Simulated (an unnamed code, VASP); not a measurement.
# Au: VASP beside the unnamed code

One calculation is typed for both programs; each brings its own data sets. How far apart do they land? The structure shown is the end of the unnamed-code relaxation below.

Method: plane waves, with VASP 6.6.1 beside it; PBEsol, in the unnamed code.

### 1. The structure

It takes space group I4/mmm (No. 139, tetragonal). Conventional cell: a = 2.913 Å, b = 2.913 Å, c = 4.002 Å, α = 90.00°, β = 90.00°, γ = 90.00°. Nearest to Au lie 12 Au at 2.87 to 2.91 Å.

### 2. The unnamed code: relaxation, PBEsol

The unnamed code runs on its PAW soft_1 files.

This run makes the geometry at which the two programs are then compared.

Input file input.yaml:

```yaml
crystal:
  lattice:
    - [2.90189127, 0.0, 0.0]
    - [0.0, 2.90189127, 0.0]
    - [0.0, 0.0, 4.00180746]
  atoms:
    - { symbol: Au, position: [0.0, 0.0, 0.0] }
    - { symbol: Au, position: [0.5, 0.5, 0.5] }
kpoints:
  mp_grid: { grid: [15, 15, 11] }
scf:
  occupations: { method: fermi_dirac, width: 0.05 }
hamiltonian:
  xc: pbesol
  pseudopotentials: { kind: paw, paw: { folder: soft_1 }, xc_functional: pbe }
basis:
  ecutwfc: 600
output:
  forces: true
  stress: true
  write_density: true
  write_potential: true
  elf: true
  volumetric_format: npy
relax:
  f_tol: 0.005
  max_steps: 70
  cell: { stress_tol: 0.02, p_target: 0, fix: [c, alpha, beta, gamma] }
```

Launch:

```bash
$ dft run input.yaml --threads 4 --pin off --max-ram 10240MiB --backend cpu --events-out ev --progress --plain --runs-dir out
```

Numbers of over 12 decimals in the logs are rounded to 6 here.

The log of the run:

```text
Engine: dft, aarch64-unknown-linux-gnu
Pseudopotentials: kind: paw
Pseudopotential: Au, paw, valence charge 19, recommended cutoff 420 eV (normal), soft_1/Au.paw
Functional definition: PBEsol
  exchange = pbesol_x
  correlation = pbesol_c
Crystal: 2 atoms, lattice volume = 33.699 Å³
Basis set: ecut = 600 eV, 1107 PW (Γ), exchange–correlation on 48×48×64 points (8 copies of the dense FFT grid, shifted against one another)
Bands: 23, of which v1, the nominal top of the filled ones, is band 19 counted from 1 (18 counted from 0)
Symmetry: 32 space group operations
Space group: I4/mmm (ITA 139), of the structure as read, at distance tolerance 3.2e-5 Å
k-points: 216 of 2475
Non-local potential: Au, projectors of the file, l = 0: 3, l = 1: 2, l = 2: 2, l = 3: 1
PAW form: soft (Blöchl's): semilocal exchange-correlation on the pseudo side does not see the compensation charge
PAW frozen core: Au, regenerated for the run's functional, and the local potential with it (the file was generated under x = pbe(κ = 0.804, μ = 0.219515), c = pbe(β = 0.066725))
PAW one-centre angular grid: Au, 590 points (default); XC on 64 Gauss nodes
Initial density: superposition of atomic densities (chi_scale 0.1, normalization cell)
Initial wavefunctions: pseudopotential atomic-orbital guess
Functional: x = pbesol(κ = 0.804, μ = 0.123457), c = pbesol(β = 0.046)
SCF iter   1: F=—  HF=-26018.331703 eV  |F-HF|=—  |Δ(HF+E_count)|=         —  Δρ=7.54e-2  dr2=2.10e0  ethr=3.10e-3  ⟨swp⟩=4.5  Hψ=18671  notcnv=0
preconditioner: auto → Kerker (q_TF=auto, 2.783 Å⁻¹)  [metal: Δε(μ)=0.025 eV  Ē_g=10.670 eV  σ=0.050 eV  W_gap=0.12  n_scr=14 (ndim 8)  ℏωp=30.0 eV  f_vac=0.000  D(μ)=0.56/eV (n_scr^D=2)]
SCF iter   2: F=—  HF=-26017.808770 eV  |F-HF|=—  |Δ(HF+E_count)|=   5.23e-1  Δρ=3.38e-2  dr2=4.08e-1  ethr=3.10e-3  ⟨swp⟩=2.8  Hψ=9619  notcnv=0  defer=13
SCF iter   3: F=—  HF=-26017.683393 eV  |F-HF|=—  |Δ(HF+E_count)|=   1.25e-1  Δρ=8.01e-3  dr2=1.26e-2  ethr=1.07e-3  ⟨swp⟩=2.0  Hψ=7976  notcnv=0  defer=13
SCF iter   4: F=—  HF=-26017.684960 eV  |F-HF|=—  |Δ(HF+E_count)|=   1.57e-3  Δρ=1.37e-3  dr2=3.45e-4  ethr=3.31e-5  ⟨swp⟩=2.3  Hψ=10327  notcnv=0  defer=13
SCF iter   5: F=—  HF=-26017.685017 eV  |F-HF|=—  |Δ(HF+E_count)|=   5.74e-5  Δρ=3.00e-4  dr2=3.26e-5  ethr=9.07e-7  ⟨swp⟩=2.2  Hψ=9126  notcnv=0  defer=13
SCF iter   6: F=—  HF=-26017.685020 eV  |F-HF|=—  |Δ(HF+E_count)|=   2.93e-6  Δρ=6.83e-5  dr2=1.42e-6  ethr=8.57e-8  ⟨swp⟩=2.1  Hψ=7131  notcnv=0  defer=13
SCF iter   7: F=-26017.685020 eV  HF=-26017.685020 eV  |F-HF|=9.82e-10  |Δ(HF+E_count)|=   1.05e-7  Δρ=8.64e-6  dr2=1.71e-8  ethr=2.63e-10  ⟨swp⟩=7.2  Hψ=28438  notcnv=0
SCF 1 converged in 7 iterations: F = -26017.685020 eV  dr2 = 1.71e-8
  greatest PAW one-centre occupation: 1.000 electrons in one spin orbital (limit 2), on the Au atom at site 1 (counted from 0), in its partial waves of l = 0
relax step   1: F+E_penalty+E_count = -26017.68502004 eV  Δ(F+E_penalty+E_count) = +0.000e0 eV  max|allowed force component| = 4.181e-29 eV/Å  Δτ_max = 0.0000 Å  P = +1.655 GPa  Ω = 33.699 Å³  fix = [c, alpha, beta, gamma]  reactions: c +2.299 GPa  (7 SCF iters, dr2 threshold 1.00e-7 eV, accepted)
[...]
relax step   2: F+E_penalty+E_count = -26017.68388924 eV  Δ(F+E_penalty+E_count) = +1.131e-3 eV  max|allowed force component| = 5.916e-30 eV/Å  Δτ_max = 0.0000 Å  P = -1.529 GPa  Ω = 34.322 Å³  energy of the carried Pulay correction = -1.534e-5 eV  fix = [c, alpha, beta, gamma]  (4 SCF iters, dr2 threshold 2.00e-7 eV, rejected (line search))
[...]
relax step   3: F+E_penalty+E_count = -26017.68605421 eV  Δ(F+E_penalty+E_count) = -1.034e-3 eV  max|allowed force component| = 6.409e-31 eV/Å  Δτ_max = 0.0000 Å  P = +0.283 GPa  Ω = 33.958 Å³  energy of the carried Pulay correction = -6.436e-6 eV  fix = [c, alpha, beta, gamma]  reactions: c +0.917 GPa  (8 SCF iters, accepted)
[...]
relax step   4: F+E_penalty+E_count = -26017.68605505 eV  Δ(F+E_penalty+E_count) = -8.411e-7 eV  max|allowed force component| = 9.466e-30 eV/Å  Δτ_max = 0.0000 Å  P = +0.316 GPa  Ω = 33.952 Å³  energy of the carried Pulay correction = -6.278e-6 eV  fix = [c, alpha, beta, gamma]  reactions: c +0.951 GPa  (3 SCF iters, dr2 threshold 2.82e-9 eV, accepted)
[...]
relax step   5: F+E_penalty+E_count = -26017.68606105 eV  Δ(F+E_penalty+E_count) = -5.992e-6 eV  max|allowed force component| = 1.578e-30 eV/Å  Δτ_max = 0.0000 Å  P = +0.317 GPa  Ω = 33.952 Å³  fix = [c, alpha, beta, gamma]  reactions: c +0.951 GPa  stress off target by 3.74e-4 GPa on what of the cell is left free  SCF on the basis re-selected at this cell (its energy is not comparable with the rows above)  (5 SCF iters)
basis re-selected at this cell: Δ(F+E_penalty+E_count) = -5.992e-6 eV, ΔP = +0.000 GPa vs the last step (what re-selecting the basis moved, of the pressure what is left beyond the Pulay correction that the steps carried, after the strain that the cell walked since its last selection, with what the two solves' SCF thresholds leave and, on support functions, any second-order correction that the steps lacked; it is no m [...]
SCF converged after 5 iterations
Free energy (F): -26017.686061 eV
Harris-Foulkes:  -26017.686061 eV  (|F-HF|=1.09e-11)
Internal energy: -26017.681919 eV  (E = F + TS)
E sigma→0 (E₀):  -26017.683990 eV
Entropy (-TS):   -0.004142 eV (-2.071 meV/atom)
Fermi energy:    20.546631 eV
--- Per-component energies (eV) ---
  E_band       = -420.422899
  E_kinetic    = 1155.767261
  E_local      = -3391.782990  (includes V_loc(G=0)·N_el)
  E_nonlocal   = 202.891723
  E_hartree    = 1465.504583
  E_xc         = -428.153400
  E_vxc        = -522.033896  (∫ρ·V_xc dr)
  E_paw        = -19180.680607  (= ΣΔE_a)
  E_vpaw       = -796.274023  (= ΣTr[D̂ρ^β])
  E_aug_tail   = -0.000224  (compensation charges beyond the density's cutoff)
  E_ewald      = -5841.847318
  E_core_change = 0.619054  (= ΣΔE_core)
  E_smearing   = -0.004142  (= −TS)
  E_closure    = -0.000000  (closes the sum)
  Σ components = -26017.686061   (vs F -26017.686061, Δ=0.00e0)
--- Forces (eV/Å), atoms counted from 1 ---
  atom   1  Au    -0.00000000     0.00000000     0.00000000
  atom   2  Au    -0.00000000     0.00000000    -0.00000000
  max |Σ_I F_I| component: 3.16e-30 eV/Å
--- Stress (GPa, compression-positive) ---
       -0.000374       0.000000      -0.000000
        0.000000      -0.000374       0.000000
       -0.000000       0.000000       0.950692
  P = ⅓ Tr σ = 0.3166 GPa (3.166 kbar)
--- Band table (eV; the first three rows and the last of 216) ---
  k-point 0: bands = [... 15 lower, 17.4623, 18.4949, 18.8810, 18.8810, 21.7556, 26.7108, 30.1053, 30.1053]
  k-point 1: bands = [... 15 lower, 17.4074, 18.4655, 18.7781, 18.7781, 21.0715, 27.5618, 30.3212, 30.3212]
  k-point 2: bands = [... 15 lower, 17.2774, 18.3805, 18.4954, 18.4954, 19.7261, 29.4183, 30.9397, 30.9397]
  k-point 215: bands = [... 15 lower, 17.2494, 18.7124, 18.7129, 24.5117, 24.7118, 26.3234, 26.4989, 27.3247]
--- Relaxed structure (4 steps of the walk, 3 accepted, 1 SCFs on fresh bases) ---
  F+E_penalty+E_count = -26017.68606105 eV   max|allowed force component| = 1.578e-30 eV/Å   (the final SCF, on the basis selected at the relaxed cell)
  cell:  # Å, volume = 33.9517 Å³
    - [2.912746, 0, 0]
    - [0, 2.912746, 0]
    - [0, 0, 4.00180746]
  atoms:
    - { symbol: Au, position: [0.0, 0.0, 0.0] }
    - { symbol: Au, position: [0.5, 0.5, 0.500000] }
```

Run time: 15 s. Hardware: 4 threads of Arm Neoverse V1, shared host; peak memory 0.52 GiB.

In the SCF lines HF is the Harris–Foulkes energy and dr2 the Hartree energy of the density residual, in eV; the loop may stop once dr2 is under the threshold and the program's other checks hold. Hψ counts applications of the Hamiltonian.

### 3. VASP: single point, PBEsol

The same cell, functional, mesh and smearing now go to VASP, with its own data sets.

Lines of VASP's logs that name or quote its potential files are left out.

Input file INCAR:

```
ALGO = Normal
EDIFF = 1E-6
ENCUT = 520
GGA = PS
ISIF = 2
ISMEAR = -1
LASPH = T
LCHARG = F
LREAL = F
LWAVE = F
NBANDS = 18
NELM = 100
PREC = Accurate
SIGMA = 0.05
```

Input file POSCAR:

```
Au
1.0
    2.9127455583      0.0000000000      0.0000000000
    0.0000000000      2.9127455583      0.0000000000
    0.0000000000      0.0000000000      4.0018074600
Au
2
Direct
    0.0000000000      0.0000000000      0.0000000000
    0.5000000000      0.5000000000      0.5000000000
```

Input file KPOINTS:

```
k-points
0
Gamma
  15 15 11
```

The projector-augmented-wave data sets are Au (PBE family, release 64).

Launch:

```bash
$ mpirun -np 1 vasp_std > vasp.out
```

The log of the run:

```text
[banner, memory and clock lines left out]
POSCAR found type information on POSCAR Au
 POSCAR found :  1 types and       2 ions
|                                                                             |
|                                                                             |
|     You enforced a specific xc type in the INCAR file but a different       |
|     [... a line on the potential file left out ...]
|     I HOPE YOU KNOW WHAT YOU ARE DOING!                                     |
|                                                                             |

 LDA part: xc-table for (Slater+PW92), standard interpolation
 POSCAR, INCAR and KPOINTS ok, starting setup
 FFT: planning ... GRIDC
 FFT: planning ... GRID_SOFT
 FFT: planning ... GRID
 WAVECAR not read
 entering main loop
N       E                     dE             d eps       ncg     rms          rms(c)
DAV:   1     0.123004523114E+03    0.12300E+03   -0.11507E+04  7968   0.117E+03
DAV:   2    -0.641633236339E+01   -0.12942E+03   -0.12352E+03  8246   0.261E+02
DAV:   3    -0.852220099438E+01   -0.21059E+01   -0.20958E+01  9140   0.338E+01
DAV:   4    -0.853143190964E+01   -0.92309E-02   -0.92298E-02  8574   0.238E+00
DAV:   5    -0.853151249679E+01   -0.80587E-04   -0.80587E-04  8630   0.233E-01    0.137E+01
DAV:   6    -0.790139995670E+01    0.63011E+00   -0.11513E+00  8114   0.987E+00    0.846E+00
DAV:   7    -0.785501818548E+01    0.46382E-01   -0.11740E-01  8742   0.312E+00    0.365E+00
DAV:   8    -0.784930628170E+01    0.57119E-02   -0.83049E-03  8292   0.768E-01    0.429E-01
DAV:   9    -0.784927825849E+01    0.28023E-04   -0.36031E-05  8952   0.500E-02    0.171E-02
DAV:  10    -0.784928602907E+01   -0.77706E-05   -0.17262E-06  7902   0.129E-02    0.342E-03
DAV:  11    -0.784928601123E+01    0.17838E-07   -0.14066E-07  4428   0.306E-03
   1 F= -.78492860E+01 E0= -.78472212E+01  d E =-.412967E-02
```

From OUTCAR (step 3):

```text
 ion  position               nearest neighbor table
   1  0.000  0.000  0.000-   2 2.87   2 2.87   2 2.87   2 2.87   2 2.87   2 2.87   2 2.87   2 2.87

   2  0.500  0.500  0.500-   1 2.87   1 2.87   1 2.87   1 2.87   1 2.87   1 2.87   1 2.87   1 2.87

   2 primitive cells build up your supercell.

   2 primitive cells build up your supercell.

----------------------------------------------------------------------------------------

  volume of cell :      16.9758

  direct lattice vectors                    reciprocal lattice vectors
    -1.456372779 -1.456372779 -2.000903730    -0.000000000 -0.343318694 -0.249887085
     1.456372779  1.456372779 -2.000903730     0.343318694  0.000000000 -0.249887085
     1.456372779 -1.456372779  2.000903730     0.343318694 -0.343318694  0.000000000

 Following reciprocal coordinates:
            Coordinates               Weight
  0.000000  0.000000  0.000000      1.000000
  0.066667  0.000000  0.000000      4.000000
  0.133333  0.000000  0.000000      4.000000
  0.200000  0.000000  0.000000      4.000000
  0.266667  0.000000  0.000000      4.000000
  0.333333  0.000000  0.000000      4.000000
  0.400000  0.000000  0.000000      4.000000
  0.466667  0.000000  0.000000      4.000000
  0.066667  0.066667  0.000000      4.000000
  0.133333  0.066667  0.000000      8.000000
  0.200000  0.066667  0.000000      8.000000
  0.266667  0.066667  0.000000      8.000000
  0.333333  0.066667  0.000000      8.000000
  0.400000  0.066667  0.000000      8.000000
  0.466667  0.066667  0.000000      8.000000
[...]
13      16.0818      0.00000
     14      16.8700      0.00000
     15      21.7158      0.00000
     16      22.3760      0.00000
     17      23.4903      0.00000
     18      26.8435      0.00000

 k-point    14 :       0.4000    0.0667    0.0000
  band No.  band energies     occupation
      1       2.4003      2.00000
      2       3.4800      2.00000
      3       3.9268      2.00000
      4       4.0258      2.00000
      5       4.3972      2.00000
      6       4.6763      2.00000
      7       5.6690      2.00000
      8       5.7345      2.00000
      9       5.8611      2.00000
     10       6.7209      2.00000
     11       7.7136      2.00000
     12      10.4908      0.00000
     13      17.1102      0.00000
     14      17.5493      0.00000
     15      20.1778      0.00000
     16      22.1015      0.00000
     17      23.4922      0.00000
     18      25.8325      0.00000

 k-point    15 :       0.4667    0.0667    0.0000
  band No.  band energies     occupation
      1       3.0278      2.00000
      2       3.4371      2.00000
      3       3.9772      2.00000
      4       4.1308      2.00000
      5       4.1614      2.00000
      6       4.4067      2.00000
      7       5.7004      2.00000
      8       5.7624      2.00000
      9       6.0582      2.00000
     10       6.3921      2.00000
     11       8.4912      2.00000
     12       9.4190      0.84179
     13      17.7531      0.00000
     14      18.8048      0.00000
     15      19.0635      0.00000
     16      20.5958      0.00000
     17      24.3962      0.00000
     18      25.0908      0.00000

 k-point    16 :       0.1333    0.1333    0.0000
  band No.  band energies     occupation
      1       0.1754      2.00000
      2       2.7518      2.00000
      3       3.0109      2.00000
      4       4.1730      2.00000
      5       4.9551      2.00000
      6       5.1530      2.00000
      7       5.6786      2.00000
      8       5.9735      2.00000
      9       6.4245      2.00000
     10       6.7192      2.00000
     11       7.7414      2.00000
     12      12.9061      0.00000
     13      14.7099      0.00000
     14      17.8141      0.00000
     15      18.9131      0.00000
     16      24.8223      0.00000
     17      26.2262      0.00000
     18      26.9271      0.00000

 [... further k-points ...]

------------------------ aborting loop because EDIFF is reached ----------------------------------------

  FORCE on cell =-STRESS in cart. coord.  units (eV):
  Direction    XX          YY          ZZ          XY          YZ          ZX
  --------------------------------------------------------------------------------------
  augment   135.31679   135.31679   135.21056    -0.00000    -0.00000    -0.00000
  -------------------------------------------------------------------------------------
  Total       -0.0576889     -0.0576889      0.1418144      0.0000000     -0.0000000     -0.0000000
  in kB       -2.7223327     -2.7223327      6.6922126      0.0000000     -0.0000000     -0.0000000
  external PRESSURE =       0.4158491 kB  Pullay stress =       0.0000000 kB

 VOLUME and BASIS-vectors are now :
 -----------------------------------------------------------------------------
  energy-cutoff  :      520.00
  volume of cell :       33.95
      direct lattice vectors                 reciprocal lattice vectors
     2.912745558  0.000000000  0.000000000     0.343318694  0.000000000  0.000000000
     0.000000000  2.912745558  0.000000000     0.000000000  0.343318694  0.000000000
     0.000000000  0.000000000  4.001807460     0.000000000  0.000000000  0.249887085

 POSITION                                       TOTAL-FORCE (eV/Angst)
 -----------------------------------------------------------------------------------
      0.00000      0.00000      0.00000        -0.000000     -0.000000     -0.000000
      1.45637      1.45637      2.00090         0.000000      0.000000      0.000000
 -----------------------------------------------------------------------------------
    total drift:                                0.000000      0.000000     -0.000000

  FREE ENERGIE OF THE ION-ELECTRON SYSTEM (eV)
  ---------------------------------------------------
  free  energy   TOTEN  =        -7.8492860112 eV

  energy  without entropy=       -7.8451563372  energy(sigma->0) =       -7.84722117

[... 8 further parts left out ...]
```

The run ends at a pressure of 0.04 GPa.

### 4. Differences

Known differences besides the potentials themselves: the data sets hold 38 valence electrons in the unnamed code (on its PAW soft_1 files) and 22 in VASP; the cutoff is 600 eV in the unnamed code and 520 eV in VASP; the unnamed code makes its cores anew for this functional, VASP keeps those of its PBE data sets; the unnamed code's pressure holds a Pulay correction, VASP's none. Total energies have different zeros and are not compared.

Compared:

```
      quantity  unnamed  VASP  difference
pressure (GPa)    0.32  0.04       +0.28
```

### 5. What came out

```json
{"difference in pressure (single point, PBEsol)": "0.28 GPa"}
```

The difference in pressure is 0.28 GPa (single point, PBEsol), within the 1 GPa picked in this series as the mark of a large difference. The data sets hold unlike numbers of valence electrons (38 in the unnamed code and 22 in VASP), so part of the differences may come from the potentials. How closely two codes agree says nothing of how well the functional describes the real material.

[Lines on the potential files, build, host, timing and source positions are cut from VASP's logs without a mark.]

[Logs are printed without paths, hosts, clocks, repeated set-up lines and the standing remarks that a program may print on its own settings, such as how far it seeks lower states.]

[Hosts, paths, dates, database ids (printed as entryN), source tags and the programs' standing remarks are cut or masked in the printed files.]

[VASP runs that did not converge can be left out without a line of their own.]
